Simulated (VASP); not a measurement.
# LaP (P4/nmm) in VASP: further runs

The runs below take LaP through single point, relaxation of cell and atoms, with PBEsol.

Everything below comes from runs of VASP 6.6.1. Logs are shortened: lines on timing, memory, paths and dates and some standing lists are left out, and cuts for length are marked.

## (1) The cell of the first run

It takes space group P4/nmm (No. 129, tetragonal). Conventional cell: a = 5.151 Å, b = 5.151 Å, c = 3.600 Å, α = 90.00°, β = 90.00°, γ = 90.00°. Within 3.8 Å of La (site symmetry 4mm) lie 8 P at 2.89 to 3.44 Å and 6 La at 3.60 to 3.77 Å. P (site symmetry -4m2) has 8 La at 2.89 to 3.44 Å and 6 P at 3.60 to 3.64 Å within 3.8 Å.

## (2) Single point, PBEsol

Contents of INCAR:

```
SYSTEM = LaP
PREC     = Accurate       ! precision mode
ENCUT    = 520            ! plane-wave cutoff, eV
EDIFF    = 1E-7           ! SCF threshold, eV
ISMEAR   = 0              ! smearing method
SIGMA    = 0.05           ! smearing width, eV
LREAL    = .FALSE.        ! projectors in reciprocal space
LASPH    = .TRUE.         ! aspherical terms in the spheres
NELM     = 100            ! most SCF steps
ALGO     = Normal         ! electronic algorithm
ISIF     = 2              ! what is computed and relaxed
LWAVE    = .FALSE.        ! write WAVECAR
LCHARG   = .TRUE.         ! write CHGCAR
GGA      = PS             ! functional
LELF     = .TRUE.         ! ELF
LVHAR    = .TRUE.       
NBANDS   = 24             ! bands
```

Contents of KPOINTS:

```
Automatic mesh
0
G
  6 6 8
  0 0 0
```

Contents of POSCAR:

```
LaP
1.0
    5.1514041485      0.0000000000      0.0000000000
    0.0000000000      5.1514041485      0.0000000000
    0.0000000000      0.0000000000      3.6000558476
La P
2 2
Direct
    0.5000000000      0.0000000000      0.3660917388
    0.0000000000      0.5000000000      0.6339082612
    0.0000000000      0.0000000000      0.0000000000
    0.5000000000      0.5000000000      0.0000000000
```

Potentials or basis: VASP PAW PBE potentials, release 64 (La, P).

On the command line:

```sh
cat potpaw_PBE.64/La/POTCAR potpaw_PBE.64/P/POTCAR > POTCAR
mpirun -np 1 vasp_std > vasp.out
```

OUTCAR:

```text
SYSTEM = LaP
   PREC = Accurate
   ENCUT = 520
   EDIFF = 1E-7
   ISMEAR = 0
   LREAL = .FALSE.
   LASPH = .TRUE.
   NELM = 100
   ISIF = 2
   GGA = PS

 ion  position               nearest neighbor table
   1  0.500  0.000  0.366-   3 2.89   4 2.89   4 2.89   3 2.89
   2  0.000  0.500  0.634-   3 2.89   4 2.89   3 2.89   4 2.89
   3  0.000  0.000  0.000-   1 2.89   2 2.89   2 2.89   1 2.89
   4  0.500  0.500  0.000-   1 2.89   2 2.89   1 2.89   2 2.89

  LATTYP: Found a simple tetragonal cell.
 ALAT       =     5.1514041485
 C/A-ratio  =     0.6988494290

  Lattice vectors:

 A1 = (   5.1514041485,   0.0000000000,   0.0000000000)
 A2 = (   0.0000000000,   5.1514041485,   0.0000000000)
 A3 = (   0.0000000000,   0.0000000000,   3.6000558476)

Analysis of symmetry for initial positions (statically):
=====================================================================
 Subroutine PRICEL returns:
 Original cell was already a primitive cell.

 Routine SETGRP: Setting up the symmetry group for a
 simple tetragonal supercell.

 Subroutine GETGRP returns: Found 16 space group operations
 (whereof  8 operations were pure point group operations)
 out of a pool of 16 trial point group operations.

The static configuration has the point symmetry D_2d.
 The point group associated with its full space group is D_4h.

Analysis of symmetry for dynamics (positions and initial velocities):
=====================================================================
 Subroutine PRICEL returns:
 Original cell was already a primitive cell.

 Routine SETGRP: Setting up the symmetry group for a
 simple tetragonal supercell.

 Subroutine GETGRP returns: Found 16 space group operations
 (whereof  8 operations were pure point group operations)
 out of a pool of 16 trial point group operations.

The dynamic configuration has the point symmetry D_2d.
 The point group associated with its full space group is D_4h.

 Subroutine INISYM returns: Found 16 space group operations
 (whereof  8 operations are pure point group operations),
 and found     1 'primitive' translations

----------------------------------------------------------------------------------------

                                     Primitive cell

  volume of cell :      95.5346

  direct lattice vectors                    reciprocal lattice vectors
     5.151404149  0.000000000  0.000000000     0.194121830  0.000000000  0.000000000
     0.000000000  5.151404149  0.000000000     0.000000000  0.194121830  0.000000000
     0.000000000  0.000000000  3.600055848     0.000000000  0.000000000  0.277773469

  length of vectors
     5.151404149  5.151404149  3.600055848     0.194121830  0.194121830  0.277773469

  position of ions in fractional coordinates (direct lattice)
     0.500000000  0.000000000  0.366091739
     0.000000000  0.500000000  0.633908261
     0.000000000  0.000000000  0.000000000
     0.500000000  0.500000000  0.000000000

  ion indices of the primitive-cell ions
   primitive index   ion index
                 1           1
                 2           2
                 3           3
                 4           4

----------------------------------------------------------------------------------------

 KPOINTS: Automatic mesh

Automatic generation of k-mesh.
 Grid dimensions read from file:
 generate k-points for:    6    6    8

 Generating k-lattice:

  Cartesian coordinates                     Fractional coordinates (reciprocal lattice)
     0.032353638  0.000000000  0.000000000     0.166666667  0.000000000  0.000000000
     0.000000000  0.032353638  0.000000000     0.000000000  0.166666667  0.000000000
     0.000000000  0.000000000  0.034721684     0.000000000  0.000000000  0.125000000

  Length of vectors
     0.032353638  0.032353638  0.034721684

  Shift w.r.t. Gamma in fractional coordinates (k-lattice)
     0.000000000  0.000000000  0.000000000

 Subroutine IBZKPT returns following result:
 ===========================================

 Found     50 irreducible k-points:

 Following reciprocal coordinates:
            Coordinates               Weight
  0.000000  0.000000  0.000000      1.000000
  0.166667  0.000000  0.000000      4.000000
  0.333333  0.000000  0.000000      4.000000
  0.500000  0.000000  0.000000      2.000000
  0.166667  0.166667  0.000000      4.000000
  0.333333  0.166667  0.000000      8.000000
[... 16 lines left out ...]
  0.333333  0.000000  0.250000      8.000000
  0.500000  0.000000  0.250000      4.000000
 [... further k-points ...]
   k-points           NKPTS =     50   k-points in BZ     NKDIM =     50   number of bands    NBANDS=     24
   number of dos      NEDOS =    301   number of ions     NIONS =      4
   total plane-waves  NPLWV =  44800
   dimension x,y,z NGX =    40 NGY =   40 NGZ =   28
   dimension x,y,z NGXF=    80 NGYF=   80 NGZF=   56
   ions per type =               2   2
   NGX,Y,Z   is equivalent  to a cutoff of  12.91, 12.91, 12.93 a.u.
   NGXF,Y,Z  is equivalent  to a cutoff of  25.82, 25.82, 25.86 a.u.
 SYSTEM =  LaP
   PREC   = accura    normal or accurate (medium, high low for compatibility)
   ISTART =      0    job   : 0-new  1-cont  2-samecut
   ICHARG =      2    charge: 1-file 2-atom 10-const
   ISPIN  =      1    spin polarized calculation?
   LNONCOLLINEAR =      F non collinear calculations
   LSORBIT =      F    spin-orbit coupling
   LASPH  =      T    aspherical Exc in radial PAW
   ENCUT  =  520.0 eV  38.22 Ry    6.18 a.u.   9.58  9.58  6.69*2*pi/ulx,y,z
   NELM   =    100;   NELMIN=  2; NELMDL= -5     # of ELM steps
   EDIFF  = 0.1E-06   stopping-criterion for ELM
   LREAL  =      F    real-space projection
   EDIFFG = 0.1E-05   stopping-criterion for IOM
   NSW    =      0    number of steps for IOM
   IBRION =     -1    ionic relax: 0-MD 1-quasi-New 2-CG
   NFREE  =      0    steps in history (QN), initial steepest desc. (CG)
   ISIF   =      2    stress and relaxation
   ISYM   =      2    0-nonsym 1-usesym 2-fastsym
   POTIM  = 0.5000    time-step for ionic-motion
   TEBEG  =    0.0;   TEEND  =   0.0 temperature during run
   PSTRESS=    0.0 pullay stress
   NELECT =      32.0000    total number of electrons
   NUPDOWN=      -1.0000    fix difference up-down
   EMIN   =  10.00;   EMAX   =-10.00  energy-range for DOS
   EFERMI =   0.00;   METHOD = LEGACY
   ISMEAR =     0;   SIGMA  =   0.05  broadening in eV -4-tet -1-fermi 0-gaus
   EFERMI_NEDOS =   21; number of points for ismear=-14 and -15
   IALGO  =     38    algorithm
   IMIX   =      4    mixing-type and parameters
     AMIX     =   0.40;   BMIX     =  1.00
     AMIX_MAG =   1.60;   BMIX_MAG =  1.00
  volume/ion in A,a.u.               =      23.88       161.17
  Fermi-wavevector in a.u.,A,eV,Ry     =   1.136941  2.148507 17.587370  1.292635
  Thomas-Fermi vector in A             =   2.273646
   LORBIT       =      0    0 simple, 1 ext, 2 COOP (PROOUT), +10 PAW based schemes
   GGA     = PS    functional components
   LHFCALC =     F    Hartree Fock is set to
   AEXX    =    0.0000 exact exchange contribution
   IVDW    =     0    specifies the selected vdW correction
   LEPSILON=     F    determine dielectric tensor
   LRPA    =     F    only Hartree local field effects (RPA)
 non-spin polarized calculation
 Gauss-broadening in eV      SIGMA  =   0.05
  energy-cutoff  :      520.00
  volume of cell :       95.53
 maximum number of plane-waves:      2606
 NGX is ok and might be reduce to    40
   NGX = 19   NGY = 19   NGZ = 13

 number of electron      32.0000004 magnetization

 Free energy of the ion-electron system (eV)
  ---------------------------------------------------
  ext. energy  EPLUGINS =         0.00000000
  ---------------------------------------------------
  free energy    TOTEN  =       -27.41972945 eV

  energy without entropy =      -27.41912584  energy(sigma->0) =      -27.41942765

 E-fermi :   8.5681     XC(G=0): -10.5067

 val. band max:        8.5328926082   @ k =   0.1667   0.1667   0.1250
 cond. band min:       8.5997945349   @ k =   0.0000   0.0000   0.0000
 fundamental gap:      0.0669019267
 Fermi energy:         8.5680587735

 k-point     1 :       0.0000    0.0000    0.0000
  band No.  band energies     occupation
      1     -23.8453      2.00000
      2     -23.6931      2.00000
      3      -8.0132      2.00000
      4      -8.0132      2.00000
      5      -7.2887      2.00000
      6      -7.2887      2.00000
[... 16 lines left out ...]
     23      11.0444      0.00000
     24      11.0450      0.00000

 k-point     2 :       0.1667    0.0000    0.0000
  band No.  band energies     occupation
      1     -23.8347      2.00000
      2     -23.7029      2.00000
      3      -8.0091      2.00000
      4      -7.9681      2.00000
      5      -7.3935      2.00000
      6      -7.3410      2.00000
[... 16 lines left out ...]
     23      10.9894      0.00000
     24      11.0357      0.00000

 k-point     3 :       0.3333    0.0000    0.0000
  band No.  band energies     occupation
      1     -23.8061      2.00000
      2     -23.7300      2.00000
      3      -7.9679      2.00000
      4      -7.8425      2.00000
      5      -7.6246      2.00000
      6      -7.4809      2.00000
[... 16 lines left out ...]
     23      10.8125      0.00000
     24      11.0307      0.00000

 k-point     4 :       0.5000    0.0000    0.0000
  band No.  band energies     occupation
      1     -23.7677      2.00000
      2     -23.7677      2.00000
      3      -7.8413      2.00000
      4      -7.8413      2.00000
      5      -7.6653      2.00000
      6      -7.6653      2.00000
[... 16 lines left out ...]
     23      10.9214      0.00000
     24      10.9214      0.00000

 k-point     5 :       0.1667    0.1667    0.0000
  band No.  band energies     occupation
      1     -23.8255      2.00000
      2     -23.7113      2.00000
      3      -8.1098      2.00000
      4      -7.8241      2.00000
      5      -7.5996      2.00000
      6      -7.2640      2.00000
[... 16 lines left out ...]
     23      10.9159      0.00000
     24      11.0272      0.00000

 k-point     6 :       0.3333    0.1667    0.0000
  band No.  band energies     occupation
      1     -23.8004      2.00000
      2     -23.7345      2.00000
      3      -8.1479      2.00000
      4      -7.8664      2.00000
      5      -7.6394      2.00000
      6      -7.3094      2.00000
[... 16 lines left out ...]
     23      10.8707      0.00000
     24      10.9168      0.00000
[... 379 lines left out ...]
 k-point    21 :       0.0000    0.0000    0.2500
  band No.  band energies     occupation
      1     -23.7824      2.00000
      2     -23.6487      2.00000
      3      -7.8786      2.00000
      4      -7.8786      2.00000
      5      -7.8436      2.00000
      6      -7.5581      2.00000
[... 16 lines left out ...]
     23      11.0661      0.00000
     24      11.1886      0.00000

 k-point    22 :       0.1667    0.0000    0.2500
  band No.  band energies     occupation
      1     -23.7731      2.00000
      2     -23.6573      2.00000
      3      -7.9439      2.00000
      4      -7.8392      2.00000
      5      -7.7558      2.00000
      6      -7.5967      2.00000
[... 16 lines left out ...]
     23      11.0566      0.00000
     24      11.1801      0.00000

 k-point    23 :       0.3333    0.0000    0.2500
  band No.  band energies     occupation
      1     -23.7479      2.00000
      2     -23.6810      2.00000
      3      -7.9612      2.00000
      4      -7.7645      2.00000
      5      -7.7301      2.00000
      6      -7.5966      2.00000
[... 16 lines left out ...]
     23      10.9651      0.00000
     24      11.1629      0.00000

 k-point    24 :       0.5000    0.0000    0.2500
  band No.  band energies     occupation
      1     -23.7141      2.00000
      2     -23.7141      2.00000
      3      -7.8923      2.00000
      4      -7.8923      2.00000
      5      -7.5776      2.00000
      6      -7.5776      2.00000
[... 16 lines left out ...]
     23      11.0778      0.00000
     24      11.0778      0.00000

 [... further k-points ...]

------------------------ aborting loop because EDIFF is reached ----------------------------------------

  FORCE on cell =-STRESS in cart. coord.  units (eV):
  Direction    XX          YY          ZZ          XY          YZ          ZX
  --------------------------------------------------------------------------------------
  -------------------------------------------------------------------------------------
  Total        0.0119325      0.0119325     -0.0221311      0.0000000      0.0000000      0.0000000
  in kB        0.2001151      0.2001151     -0.3711525      0.0000000      0.0000000      0.0000000
  external PRESSURE =       0.0096926 kB  Pullay stress =       0.0000000 kB

 VOLUME and BASIS-vectors are now :
 -----------------------------------------------------------------------------
  energy-cutoff  :      520.00
  volume of cell :       95.53
      direct lattice vectors                 reciprocal lattice vectors
     5.151404149  0.000000000  0.000000000     0.194121830  0.000000000  0.000000000
     0.000000000  5.151404149  0.000000000     0.000000000  0.194121830  0.000000000
     0.000000000  0.000000000  3.600055848     0.000000000  0.000000000  0.277773469

 POSITION                                       TOTAL-FORCE (eV/Angst)
 -----------------------------------------------------------------------------------
      2.57570      0.00000      1.31795        -0.000000      0.000000     -0.000625
      0.00000      2.57570      2.28211         0.000000      0.000000      0.000625
      0.00000      0.00000      0.00000         0.000000     -0.000000     -0.000000
      2.57570      2.57570      0.00000         0.000000      0.000000     -0.000000
 -----------------------------------------------------------------------------------
    total drift:                                0.000000      0.000000     -0.000000

  FREE ENERGIE OF THE ION-ELECTRON SYSTEM (eV)
  ---------------------------------------------------
  free  energy   TOTEN  =       -27.4197294514 eV

  energy  without entropy=      -27.4191258417  energy(sigma->0) =      -27.41942765
```

Run time: 2.6 min. Hardware: 1 thread of Intel Xeon Platinum 8259CL at 2.50GHz (Skylake/Cascade Lake), shared host; peak memory 0.27 GiB.

What came out:

| Property | Result |
| --- | --- |
| Free energy | -27.4197 eV |
| Pressure | 0.0 GPa |
| Band gap on the k mesh | zero (band 16 reaches 8.64 eV, above the bottom of band 17 at 8.25 eV) |

Caveat: the PAW data sets were made with another functional, which shifts forces and pressure a little; spin-orbit coupling is left out, which moves the levels of the heavy elements.

## (3) Single point, PBEsol

This run uses another cell than the first one, of 23.82 Å³/atom, 0.997 times its volume.

Contents of INCAR:

```
SYSTEM = LaP
PREC = Accurate
ENCUT = 520
EDIFF = 1E-6
ISMEAR = 0
SIGMA = 0.05
LREAL = .FALSE.
LASPH = .TRUE.
NELM = 100
ALGO = Normal
ISIF = 2
LWAVE = .FALSE.
LCHARG = .FALSE.
GGA = PS
NBANDS = 24
```

Contents of KPOINTS:

```
Automatic mesh
0
G
  6 6 6
  0 0 0
```

Contents of POSCAR:

```
LaP
1.0
    5.1586618124      0.0000000000      0.0000000000
    0.0000000000      5.1586618124      0.0000000000
    0.0000000000      0.0000000000      3.5798687077
La P
2 2
Direct
    0.5000000000      0.0000000000      0.3678784459
    0.0000000000      0.5000000000      0.6321215541
    0.0000000000      0.0000000000      0.0000000000
    0.5000000000      0.5000000000      0.0000000000
```

Potentials or basis: VASP PAW PBE potentials, release 64 (La, P).

On the command line:

```sh
cat potpaw_PBE.64/La/POTCAR potpaw_PBE.64/P/POTCAR > POTCAR
mpirun -np 1 vasp_std > vasp.out
```

Run time: 1.8 min. Hardware: 1 thread of Intel Xeon Platinum 8259CL at 2.50GHz (Skylake/Cascade Lake), shared host; peak memory 0.26 GiB.

The run converged. Its results:

- Free energy: -27.4285 eV
- Pressure: 0.0 GPa
- Band gap on the k mesh: zero (band 16 reaches 8.65 eV, above the bottom of band 17 at 8.12 eV)

Levels at points of the mesh, in eV from the Fermi level:
| k point | band 13 | band 14 | band 15 | band 16 | band 17 | band 18 | band 19 | band 20 |
| --- | --- | --- | --- | --- | --- | --- | --- | --- |
| (0.00, 0.00, 0.00) | -1.78 | -0.78 | -0.19 | -0.15 | -0.15 | 0.06 | 1.85 | 2.12 |
| (0.50, 0.00, 0.00) | -1.65 | -1.65 | -0.77 | -0.77 | 1.13 | 1.13 | 1.78 | 1.78 |
| (0.50, 0.50, 0.00) | -1.53 | -1.53 | -0.41 | -0.41 | 0.30 | 0.30 | 1.70 | 1.70 |
| (0.00, 0.00, 0.50) | -3.76 | -3.76 | -1.44 | -1.44 | 0.77 | 1.47 | 2.30 | 2.45 |
| (0.50, 0.00, 0.50) | -3.10 | -3.10 | -1.36 | -1.36 | 1.64 | 1.64 | 2.08 | 2.08 |
| (0.50, 0.50, 0.50) | -2.12 | -2.12 | -0.59 | -0.59 | 0.36 | 0.36 | 1.61 | 1.61 |

Caveat: the PAW data sets were made with another functional, which shifts forces and pressure a little; spin-orbit coupling is left out, which moves the levels of the heavy elements.

(Part 1 of 2 ends here.)
